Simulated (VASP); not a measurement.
VASP runs on H4BrN (space group P-43m) share one base input (PBEsol GGA, plane waves, VASP's PBE PAW potentials (set 64)) and change the settings named in each case.

### POSCAR
```
H4BrN
1
    4.0001000000     0.0000000000     0.0000000000
    0.0000000000     4.0001000000     0.0000000000
    0.0000000000     0.0000000000     4.0001000000
H Br N
4 1 1
Direct
  0.1492100000   0.1492100000   0.8507900000
  0.1492100000   0.8507900000   0.1492100000
  0.8507900000   0.8507900000   0.8507900000
  0.8507900000   0.1492100000   0.1492100000
  0.5000000000   0.5000000000   0.5000000000
  0.0000000000   0.0000000000   0.0000000000
```

### INCAR
```
SYSTEM = H4BrN
PREC = Accurate
ENCUT = 400
EDIFF = 1E-6
NELM = 100
ALGO = Normal
LREAL = .FALSE.
LASPH = .TRUE.
ISMEAR = 0
SIGMA = 0.01
GGA = PS
LMAXMIX = 4
LWAVE = .FALSE.
LCHARG = .FALSE.
ISIF = 2
```

File KPOINTS:
```
Automatic mesh
0
Gamma
4 4 4
0 0 0
```

POTCAR, in this order: H Br N (PBE.64 set). Program: vasp_std.

```csv
change,E(σ→0) (eV/atom),pressure (GPa),largest force (eV/Å)
base run,-4.5158,-0.57,0.576
"GGA removed, POTCAR H Br N (LDA.64 set)",-4.7623,-1.56,0.703
"GGA_COMPAT = .FALSE., LNONCOLLINEAR = .TRUE., LSORBIT = .TRUE., MAGMOM = 0.0 0.0 0.0 0.0 0.0 0.0 0.0 0.0 0.0 0.0 0.0 0.0 0.0 0.0 0.0 0.0 0.0 0.0, program vasp_ncl",-4.5201,(withheld),0.576
KPOINTS 7×7×7 Γ-centred mesh,-4.5168,-0.57,0.574
```

**Question.** Fill in the missing entries.

**Answer.** 
- GGA_COMPAT = .FALSE., LNONCOLLINEAR = .TRUE., LSORBIT = .TRUE., MAGMOM = 0.0 0.0 0.0 0.0 0.0 0.0 0.0 0.0 0.0 0.0 0.0 0.0 0.0 0.0 0.0 0.0 0.0 0.0, program vasp_ncl, pressure (GPa): -0.55

Energies of different potentials or functionals have different zeros.  At 400 eV the pressure can carry a Pulay error.

Left out are runs that ran out of time, are held back, or changed the cell or the kind of run, fixed moments of cells without a moment, rows past the twelfth, gaps on odd meshes, pressures of charged cells and columns that move by less than the noise.

The structure comes from a computed database's H4BrN entry (P-43m); how it stands against other phases isn't given here. The cell was not relaxed at this level, forces remain on its atoms.
